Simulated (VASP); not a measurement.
# Mg2SO (R-3m) in VASP: notebook, part 2 of 2

VASP 6.6.1. Earlier steps stand in the parts before.

## 4. Relaxation of the atoms, PBE (strain hydro of -0.005, ions relaxed)

File INCAR:

```
SYSTEM = Mg2SO
PREC     = Accurate       ! precision mode
ENCUT    = 520            ! plane-wave cutoff, eV
EDIFF    = 1E-6           ! SCF threshold, eV
ISMEAR   = 0              ! smearing method
SIGMA    = 0.01           ! smearing width, eV
LREAL    = .False.        ! projectors in reciprocal space
LASPH    = .True.         ! aspherical terms in the spheres
NELM     = 80             ! most SCF steps
ALGO     = Normal         ! electronic algorithm
ISIF     = 2              ! what is computed and relaxed
LWAVE    = .False.        ! write WAVECAR
LCHARG   = .False.        ! write CHGCAR
GGA      = PE             ! functional
IBRION   = 2              ! ionic algorithm
NSW      = 50             ! ionic steps
EDIFFG   = -0.002         ! ionic threshold
```

File KPOINTS:

```
regular mesh
0
Gamma
  6 6 6
  0 0 0
```

File POSCAR:

```
Mg2SO
1.0
    1.6741760619      0.9665860000      5.5174813511
   -1.6741760619      0.9665860000      5.5174813511
    0.0000000000     -1.9331720000      5.5174813511
O S Mg
1 1 2
Direct
    0.0000000000      0.0000000000      0.0000000000
    0.5000000000      0.5000000000      0.5000000000
    0.2614714437      0.2614714437      0.2614714437
    0.7385285563      0.7385285563      0.7385285563
```

Potentials or basis: VASP PAW PBE potentials, release 64 (O, S, Mg).

Command:

```bash
$ cat potpaw_PBE.64/O/POTCAR potpaw_PBE.64/S/POTCAR potpaw_PBE.64/Mg/POTCAR > POTCAR
$ mpirun -np 1 vasp_std > vasp.out
```

OUTCAR:

```text
SYSTEM = Mg2SO
   PREC = Accurate
   ENCUT = 520
   EDIFF = 1E-6
   ISMEAR = 0
   LREAL = .False.
   LASPH = .True.
   NELM = 80
   ISIF = 2
   GGA = PE
   IBRION = 2
   NSW = 50
   EDIFFG = -0.002

 ion  position               nearest neighbor table
   1  0.000  0.000  0.000-   4 2.27   3 2.27   4 2.27   4 2.27   3 2.27   3 2.27
   2  0.500  0.500  0.500-   3 2.49   4 2.49   3 2.49   3 2.49   4 2.49   4 2.49
   3  0.261  0.261  0.261-   1 2.27   1 2.27   1 2.27   2 2.49   2 2.49   2 2.49   4 3.07   4 3.07
                             4 3.07
   4  0.739  0.739  0.739-   1 2.27   1 2.27   1 2.27   2 2.49   2 2.49   2 2.49   3 3.07   3 3.07
                             3 3.07

  LATTYP: Found a trigonal (rhomboedric) cell.
 ALAT       =     5.8463453919
 COS(alpha) =     0.8359926493

  Lattice vectors:

 A1 = (   1.6741760619,   0.9665860000,   5.5174813511)
 A2 = (  -1.6741760619,   0.9665860000,   5.5174813511)
 A3 = (   0.0000000000,  -1.9331720000,   5.5174813511)

Analysis of symmetry for initial positions (statically):
=====================================================================
 Subroutine PRICEL returns:
 Original cell was already a primitive cell.

 Routine SETGRP: Setting up the symmetry group for a
 trigonal (rhombohedral) supercell.

 Subroutine GETGRP returns: Found 12 space group operations
 (whereof 12 operations were pure point group operations)
 out of a pool of 12 trial point group operations.

[... 249 lines left out ...]
  ext. energy  EPLUGINS =         0.00000000
  ---------------------------------------------------
  free energy    TOTEN  =       -19.49505272 eV

  energy without entropy =      -19.49505272  energy(sigma->0) =      -19.49505272

 E-fermi :   5.0786     XC(G=0): -10.2311

 val. band max:        4.9667194581   @ k =   0.0000   0.0000   0.0000
 cond. band min:       5.9187493480   @ k =   0.0000   0.0000   0.0000
 fundamental gap:      0.9520298898
 Fermi energy:         5.0785598946

 k-point     1 :       0.0000    0.0000    0.0000
  band No.  band energies     occupation
      1     -13.2510      2.00000
      2      -8.2749      2.00000
      3      -1.1358      2.00000
      4       1.9908      2.00000
      5       1.9908      2.00000
      6       3.3268      2.00000
      7       4.9667      2.00000
      8       4.9667      2.00000
      9       5.9187      0.00000
     10      10.9053      0.00000
     11      13.2890      0.00000
     12      13.2890      0.00000
[... 331 lines left out ...]
 k-point    24 :      -0.3333    0.5000    0.1667
  band No.  band energies     occupation
      1     -12.8179      2.00000
      2      -6.9224      2.00000
      3      -0.8149      2.00000
      4      -0.1335      2.00000
      5       1.0435      2.00000
      6       2.0806      2.00000
      7       2.4967      2.00000
      8       2.8639      2.00000
      9       8.7381      0.00000
     10      10.0890      0.00000
     11      11.4762      0.00000
     12      11.9112      0.00000

 [... further k-points ...]

------------------------ aborting loop because EDIFF is reached ----------------------------------------

  FORCE on cell =-STRESS in cart. coord.  units (eV):
  Direction    XX          YY          ZZ          XY          YZ          ZX
  --------------------------------------------------------------------------------------
  -------------------------------------------------------------------------------------
  Total        0.3879372      0.3879372      0.3959967      0.0000000      0.0000000      0.0000000
  in kB       11.6021431     11.6021431     11.8431820      0.0000000      0.0000000      0.0000000
  external PRESSURE =      11.6824894 kB  Pullay stress =       0.0000000 kB
[... 19 lines left out ...]
  FREE ENERGIE OF THE ION-ELECTRON SYSTEM (eV)
  ---------------------------------------------------
  free  energy   TOTEN  =       -19.4950527202 eV

  energy  without entropy=      -19.4950527202  energy(sigma->0) =      -19.49505272

 reached required accuracy - stopping structural energy minimisation
```

Run time: 64 s. Hardware: 1 thread of Intel Xeon Platinum 8488C (Sapphire Rapids), shared host; peak memory 0.33 GiB.

Results:

```
Free energy               : -19.4951 eV
Energy gained by relaxing : 0.0 meV/atom
Ionic steps               : 3
Pressure after relaxing   : 1.2 GPa
Band gap on the k mesh    : 0.95 eV, direct
```

Final structure:
```
CELL_PARAMETERS angstrom
1.67418 0.96659 5.51748
-1.67418 0.96659 5.51748
0.00000 -1.93317 5.51748
ATOMIC_POSITIONS crystal
O 0.00000 0.00000 0.00000
S 0.50000 0.50000 0.50000
Mg 0.26157 0.26157 0.26157
Mg 0.73843 0.73843 0.73843
```

## 5. Relaxation of the atoms, PBE (strain xx of -0.005, ions relaxed)

File INCAR:

```
PREC = Accurate ; ENCUT = 520
EDIFF = 1E-6 ; ISMEAR = 0
SIGMA = 0.01 ; LREAL = F
LASPH = T ; NELM = 80
ALGO = Normal ; ISIF = 2
LWAVE = F ; LCHARG = F
GGA = PE ; IBRION = 2
NSW = 50 ; EDIFFG = -0.002
```

File KPOINTS:

```
regular mesh
0
Gamma
  6 6 6
```

File POSCAR:

```
Mg2SO
1.0
    1.6741760619      0.9714432161      5.5452073880
   -1.6741760619      0.9714432161      5.5452073880
    0.0000000000     -1.9428864321      5.5452073880
O S Mg
1 1 2
Direct
    0.0000000000      0.0000000000      0.0000000000
    0.5000000000      0.5000000000      0.5000000000
    0.2614714437      0.2614714437      0.2614714437
    0.7385285563      0.7385285563      0.7385285563
```

Command:

```bash
$ cat potpaw_PBE.64/O/POTCAR potpaw_PBE.64/S/POTCAR potpaw_PBE.64/Mg/POTCAR > POTCAR
$ mpirun -np 1 vasp_std > vasp.out
```

It took 2.6 min on 1 thread of Intel Xeon Platinum 8488C (Sapphire Rapids), shared host; peak memory 0.37 GiB.

It converged, with:

```yaml
Free_energy: -19.4973 eV
Energy_gained_by_relaxing: 0.0 meV/atom
Ionic_steps: 5
Pressure_after_relaxing: 0.1 GPa
Band_gap_on_the_k_mesh: 0.89 eV, direct
```

Stress tensor (GPa, compression positive):
```
 0.50  0.00  0.00
 0.00  0.07 -0.16
 0.00 -0.16 -0.13
```

Step by step:
```tsv
step	energy change (eV)	largest force (eV/Å)	pressure (GPa)
1	0.0000	0.0241	0.15
2	-0.0001	0.0192	0.15
3	-0.0001	0.0117	0.14
4	-0.0001	0.0135	0.14
5	-0.0001	0.0019	0.15
```

Final structure:
```
O S Mg
1.0
     1.67418    0.97144    5.54521
    -1.67418    0.97144    5.54521
     0.00000   -1.94289    5.54521
O S Mg
1 1 2
Direct
  0.00000 0.00000 0.00000
  0.50000 0.50000 0.50000
  0.26256 0.26256 0.25932
  0.73744 0.73744 0.74068
```

Levels at points of the mesh, in eV from the valence-band top:
| k point | band 6 | band 7 | band 8 | band 9 | band 10 | band 11 |
| --- | --- | --- | --- | --- | --- | --- |
| (0.00, 0.00, 0.00) | -1.66 | -0.05 | 0.00 | 0.89 | 5.87 | 8.26 |
| (0.50, 0.00, 0.00) | -3.43 | -3.23 | -1.32 | 4.38 | 5.31 | 5.37 |
| (0.50, 0.50, 0.00) | -3.06 | -1.99 | -1.14 | 2.85 | 4.48 | 4.72 |
| (0.00, 0.00, 0.50) | -3.42 | -3.24 | -1.26 | 4.40 | 5.36 | 5.40 |
| (0.50, 0.00, 0.50) | -3.04 | -1.99 | -1.19 | 2.84 | 4.49 | 4.66 |
| (0.50, 0.50, 0.50) | -2.94 | -0.10 | -0.05 | 2.87 | 5.97 | 6.11 |

## 6. Summary

```tsv
task	cell	gap on the mesh (eV)	pressure (GPa)
single point	strain hydro of -0.005, ions relaxed	0.95	1.2
single point	strain xx of -0.005, ions relaxed	0.89	0.2
relaxation of the atoms	atoms relaxed from: strain hydro of -0.005, ions relaxed	0.95	1.2
relaxation of the atoms	atoms relaxed from: strain xx of -0.005, ions relaxed	0.89	0.1
```

Alike in all rows: level PBE; potentials or basis VASP PAW PBE potentials, release 64 (O, S, Mg); no spin polarisation; k mesh 6 × 6 × 6; cutoff (eV) 520; smearing gaussian 0.01 eV.

Total energies depend on the potentials used, so only differences within one code and one set of settings carry meaning.
